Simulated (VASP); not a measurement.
```yaml
crystal:
  lattice:
    - [3.97104, 0.00000, 0.00000]
    - [0.00000, 3.97104, 0.00000]
    - [0.00000, 0.00000, 3.97104]
  atoms:
    - { symbol: Tl, position: [0.00000, 0.00000, 0.00000] }
    - { symbol: Cl, position: [0.50000, 0.50000, 0.50000] }
```

These are vdW-DF2, VASP's PBE PAW potentials (set 64) (plane waves; VASP) values and carry that method's errors. Run with 520 eV cut-off, 8×8×8 Γ-centred mesh, tetrahedra with Blöchl corrections, potentials Tl_d Cl.

Unless said otherwise, spin-orbit coupling is left out, though it shifts the bands of the heavy elements here.

Problem. Predict the energy per atom (σ→0), band gap (on the k-mesh) with the smallest direct gap where there is one.

Solution. 
```
Quantity                                             Value
-----------------------------------  ---------------------
band gap (on the k-mesh)                           2.32 eV
smallest direct gap (on the k-mesh)                2.32 eV
energy per atom (σ→0)                -78.8 kJ/mol of atoms
```

The compound is TlCl in the CsCl type structure. It was relaxed first, which changed the volume by +11 %.
